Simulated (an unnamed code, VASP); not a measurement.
# Cross-check of Mo2C between VASP and the unnamed code, part 2 of 2

Wanted: the spread between two codes on one cell, functional and k mesh. The cell is taken from a series of runs on this material, whose earlier steps may have relaxed, scaled, displaced or heated it; both programs get it as it stands.

VASP 6.6.1 and the unnamed code.

So far: The starting structure; VASP: zone-centre phonons, PBEsol.

## Step 3: unnamed code: zone-centre phonons, PBEsol

Level of this step: the unnamed code beside VASP: Kohn-Sham DFT, plane waves, PBEsol (unnamed code).

The unnamed code runs on its PAW soft_1 files.

The same cell, functional, mesh and smearing now go to the unnamed code, which takes its cutoff from its data sets.

input.yaml

```yaml
crystal:
  lattice:
    - [3.1078938734, 0.0, 0.0]
    - [-1.5539469367, 2.6915150466, 0.0]
    - [0.0, 0.0, 28.6]
  atoms:
    - { symbol: C, position: [0.0, 0.0, 0.3496503497] }
    - { symbol: Mo, position: [0.3333333333, 0.6666666667, 0.3869194437] }
    - { symbol: Mo, position: [0.6666666667, 0.3333333333, 0.3123812557] }
  periodic: [true, true, false]
kpoints:
  mp_grid: { grid: [18, 18, 1] }
hamiltonian:
  xc: pbesol
  pseudopotentials: { kind: paw, paw: { folder: soft_1 }, xc_functional: pbe }
scf:
  occupations: { method: methfessel_paxton, width: 0.2 }
output:
  eigenvalues: true
phonons:
  method: dfpt
```

The run is started by

```
dft run input.yaml --threads 4 --pin off --max-ram 16384MiB --backend cpu --events-out ev --progress --plain --runs-dir out
```

Numbers of over 12 decimals in the logs are rounded to 6 here.

Output:

```text
Warning: crystal.symmetry: narrowed to the stabiliser of the run's FFT grids — unitary ops 12 → 6. A phonons.method: dfpt run fills in the rows of the dynamical matrix that it does not solve by its symmetry operations, which is exact only for operations that map its FFT grids onto themselves: filled in by any other, the frequencies could depend on the order in which like atoms are typed, or, by more than the grids' own error, on where the crystal sits among the grids' points. Excluded: 6 operations. The run can therefore solve more perturbations, solve them on more k-points, or both, and cost more. [rest of the remark cut]
Engine: dft, aarch64-unknown-linux-gnu
Pseudopotentials: kind: paw
Pseudopotential: C, paw, valence charge 4, recommended cutoff 420 eV (normal), soft_1/C.paw
Pseudopotential: Mo, paw, valence charge 14, recommended cutoff 420 eV (normal), soft_1/Mo.paw
Functional definition: PBEsol
  exchange = pbesol_x
  correlation = pbesol_c
Crystal: 3 atoms, lattice volume = 239.237 Å³
Basis set: ecut = 420 eV, 4631 PW (Γ), exchange–correlation on 48×48×384 points (8 copies of the dense FFT grid, shifted against one another)
Bands: 20, of which v1, the nominal top of the filled ones, is band 16 counted from 1 (15 counted from 0)
Symmetry: 12 space group operations
k-points: 91 of 324 (irreducible under 2 space group operations, time reversal used)
Non-local potential: C, projectors of the file, l = 0: 2, l = 1: 2, l = 2: 1
Non-local potential: Mo, projectors of the file, l = 0: 3, l = 1: 2, l = 2: 2, l = 3: 1
PAW form: soft (Blöchl's): semilocal exchange-correlation on the pseudo side does not see the compensation charge
PAW frozen core: C, regenerated for the run's functional, and the local potential with it (the file was generated under x = pbe(κ = 0.804, μ = 0.219515), c = pbe(β = 0.066725))
PAW frozen core: Mo, regenerated for the run's functional, and the local potential with it (the file was generated under x = pbe(κ = 0.804, μ = 0.219515), c = pbe(β = 0.066725))
PAW one-centre angular grid: C, 110 points (default); XC on 64 Gauss nodes
PAW one-centre angular grid: Mo, 590 points (default); XC on 64 Gauss nodes
Initial density: superposition of atomic densities (neutral atoms: chi_scale 0, normalization atom)
Initial wavefunctions: pseudopotential atomic-orbital guess
Functional: x = pbesol(κ = 0.804, μ = 0.123457), c = pbesol(β = 0.046)
SCF iter   1: F=—  HF=-10044.288478 eV  |F-HF|=—  |Δ(HF+E_count)|=         —  Δρ=6.81e-2  dr2=2.26e1  ethr=3.10e-3  ⟨swp⟩=10.8  Hψ=14511  notcnv=0
preconditioner: auto → LDOS  [metal: Δε(μ)=0.037 eV  Ē_g=7.297 eV  σ=0.200 eV  W_gap=0.16  n_scr=16 (ndim 8)  ℏωp=9.6 eV  f_vac=0.754  D(μ)=3.72/eV (n_scr^D=14)  β→1.0]
SCF iter   2: F=—  HF=-10039.361127 eV  |F-HF|=—  |Δ(HF+E_count)|=    4.93e0  S|Δr|=    0.00e0  Δρ=2.62e-2  dr2=1.57e0  ethr=3.10e-3  ⟨swp⟩=5.2  Hψ=6491  notcnv=0
SCF iter   3: F=—  HF=-10039.112790 eV  |F-HF|=—  |Δ(HF+E_count)|=   2.48e-1  S|Δr|=    0.00e0  Δρ=1.07e-2  dr2=5.07e-1  ethr=3.10e-3  ⟨swp⟩=4.2  Hψ=5715  notcnv=0
SCF iter   4: F=—  HF=-10038.975242 eV  |F-HF|=—  |Δ(HF+E_count)|=   1.38e-1  S|Δr|=    0.00e0  Δρ=2.86e-3  dr2=2.49e-2  ethr=1.58e-3  ⟨swp⟩=3.5  Hψ=4418  notcnv=0
SCF iter   5: F=—  HF=-10038.969617 eV  |F-HF|=—  |Δ(HF+E_count)|=   5.62e-3  S|Δr|=    0.00e0  Δρ=4.67e-4  dr2=1.29e-3  ethr=7.78e-5  ⟨swp⟩=3.8  Hψ=4622  notcnv=0
SCF iter   6: F=—  HF=-10038.969667 eV  |F-HF|=—  |Δ(HF+E_count)|=   4.98e-5  S|Δr|=    0.00e0  Δρ=1.42e-4  dr2=9.10e-5  ethr=4.03e-6  ⟨swp⟩=3.4  Hψ=3879  notcnv=0
SCF iter   7: F=—  HF=-10038.969686 eV  |F-HF|=—  |Δ(HF+E_count)|=   1.87e-5  S|Δr|=    0.00e0  Δρ=5.46e-5  dr2=2.00e-5  ethr=2.84e-7  ⟨swp⟩=3.8  Hψ=4003  notcnv=0
SCF iter   8: F=—  HF=-10038.969685 eV  |F-HF|=—  |Δ(HF+E_count)|=   3.85e-7  S|Δr|=    0.00e0  Δρ=1.60e-5  dr2=1.90e-6  ethr=6.24e-8  ⟨swp⟩=3.2  Hψ=3091  notcnv=0
SCF iter   9: F=—  HF=-10038.969822 eV  |F-HF|=—  |Δ(HF+E_count)|=   1.37e-4  S|Δr|=    0.00e0  Δρ=4.31e-6  dr2=6.85e-8  ethr=5.93e-9  ⟨swp⟩=3.7  Hψ=3805  notcnv=0
SCF iter  10: F=—  HF=-10038.969822 eV  |F-HF|=—  |Δ(HF+E_count)|=   1.02e-7  S|Δr|=    0.00e0  Δρ=6.28e-7  dr2=8.29e-10  ethr=2.14e-10  ⟨swp⟩=3.9  Hψ=4430  notcnv=0
SCF iter  11: F=—  HF=-10038.969822 eV  |F-HF|=—  |Δ(HF+E_count)|=   6.66e-9  S|Δr|=    0.00e0  Δρ=1.37e-7  dr2=5.56e-11  ethr=2.59e-12  ⟨swp⟩=4.2  Hψ=5037  notcnv=0
SCF iter  12: F=-10038.969822 eV  HF=-10038.969822 eV  |F-HF|=2.55e-11  |Δ(HF+E_count)|=  8.13e-10  S|Δr|=    0.00e0  Δρ=3.97e-8  dr2=2.74e-12  ethr=1.00e-12  ⟨swp⟩=15.7  Hψ=16967  notcnv=0
SCF 1 converged in 12 iterations: F = -10038.969822 eV  dr2 = 2.74e-12
  greatest PAW one-centre occupation: 0.999 electrons in one spin orbital (limit 2), on the Mo atom at site 2 (counted from 0), in its partial waves of l = 0
DFPT response loops at Γ: preconditioner auto → none (partly filled bands, converged f_vac=0.756); β = 0.50; Broyden in place of MSR1
SCF converged after 12 iterations
Stability not checked: this state was not tested for a lower state beside it, because cold or Methfessel-Paxton smearing, or corrected tetrahedra, fill the levels in a way that the test cannot read (fill_not_monotonic; see scf.lower_state_search)
Free energy (F): -10038.969822 eV
Harris-Foulkes:  -10038.969822 eV  (|F-HF|=2.55e-11)
Internal energy: -10038.955602 eV  (E = F + TS)
E sigma→0 (E₀):  -10038.966267 eV
Entropy (-TS):   -0.014220 eV (-4.740 meV/atom)
Fermi energy:    -4.722884 eV
--- Per-component energies (eV) ---
  E_band       = -895.155165
  E_kinetic    = 927.442842
  E_local      = -67005.910043  (includes V_loc(G=0)·N_el)
  E_nonlocal   = 325.664096
  E_hartree    = 32839.583553
  E_xc         = -394.151320
  E_vxc        = -492.271255  (∫ρ·V_xc dr)
  E_paw        = -6404.654288  (= ΣΔE_a)
  E_vpaw       = -329.248084  (= ΣTr[D̂ρ^β])
  E_aug_tail   = 0.000117  (compensation charges beyond the density's cutoff)
  E_ewald      = 29672.629740
  E_core_change = 0.439700  (= ΣΔE_core)
  E_smearing   = -0.014220  (= −TS)
  E_closure    = 0.000000  (closes the sum)
  Σ components = -10038.969822   (vs F -10038.969822, Δ=0.00e0)
--- Band table (eV; the first three rows and the last of 91) ---
  k-point 0: bands = [... 12 lower, -6.6513, -6.6513, -5.8345, -5.5860, -5.4826, -4.7372, -4.7372, -3.2935]
  k-point 1: bands = [... 12 lower, -6.7912, -6.6040, -5.8238, -5.5413, -5.4625, -4.8097, -4.7481, -3.2461]
  k-point 2: bands = [... 12 lower, -7.0928, -6.4668, -5.8596, -5.6745, -5.3518, -4.7608, -4.7449, -3.1338]
  k-point 90: bands = [... 12 lower, -7.7778, -7.0619, -6.0457, -4.7461, -4.1538, -3.2890, -2.9377, -2.6875]
--- Phonons (Γ-DFPT): 6 representative perturbations + reference, on 91 of 324 k-points (Σ response iterations 36) ---
  ASR residual: 8.489e-5 → 0.000e0 eV/Å²; symmetrization residual: 9.913e-6 eV/Å²
  The last average, over the group as it would stand without the narrowing to the FFT grids, took up to 4.662e-7 eV/Å² of the zone centre's force constants
  ASR residual per site (eV/Å²): 8.49e-5 2.65e-5 2.82e-5
  Γ frequencies (cm⁻¹): 0.00 0.00 0.00 161.52 161.52 252.87 582.40 613.31 613.31
  non-analytic LO–TO correction: not included (Born effective charges unavailable; polar crystals: no LO–TO splitting at Γ)
```

It took 94 s on 4 threads of Arm Neoverse V2, shared host; peak memory 1.6 GiB.

Reading the cycles: dr2 is the Hartree energy of the density residual (eV), the measure of convergence; HF is the Harris–Foulkes estimate of the energy, which meets the free energy F at convergence.

## Step 4: Differences

Known differences besides the potentials themselves: the unnamed code cuts the interaction across the vacuum, VASP repeats the sheet without a dipole correction; the cutoff is 420 eV in the unnamed code and 600 eV in VASP; the unnamed code makes its cores anew for this functional, VASP keeps those of its PBE data sets. Total energies have different zeros and are not compared.

Compared:

| quantity | unnamed code | VASP | difference |
| --- | --- | --- | --- |
| optical mode 1 to 2 (cm⁻¹) | 161.5 | 166.5 | -3.00 % |
| optical mode 3 (cm⁻¹) | 252.9 | 254.2 | -0.51 % |
| optical mode 4 (cm⁻¹) | 582.4 | 582.9 | -0.09 % |
| optical mode 5 to 6 (cm⁻¹) | 613.3 | 614.3 | -0.16 % |

Modes are paired by rising frequency, not by their patterns, so a pair may set unlike modes beside each other; they are those without the splitting of longitudinal modes. Where the cell holds vacuum, a pressure given here is an average over it and none of the material.

## Step 5: Outcome

| Quantity | Value |
| --- | --- |
| r.m.s. difference of the optical zone-centre modes, each program's sorted by frequency (zone-centre phonons, PBEsol) | 3.0 cm⁻¹ |
| difference in optical mode 1 to 2 (zone-centre phonons, PBEsol) | -3.0 % |

The r.m.s. difference of the optical zone-centre modes, each program's sorted by frequency is 3.0 cm⁻¹ (zone-centre phonons, PBEsol). Among the rows given in per cent, the largest difference of the zone-centre phonons, PBEsol pair is in optical mode 1 to 2, -3.0 %. Such differences can come from data sets, numerical settings and the points named under the comparisons, not from the functional's error against experiment.

[Lines on the potential files, build, host, timing and source positions are cut from VASP's logs without a mark.]

[Logs are printed without paths, hosts, clocks, repeated set-up lines and the standing remarks that a program may print on its own settings, such as how far it seeks lower states.]

[Hosts, paths, dates, database ids (printed as entryN), source tags and the programs' standing remarks are cut or masked in the printed files.]

[VASP runs that did not converge can be left out without a line of their own.]
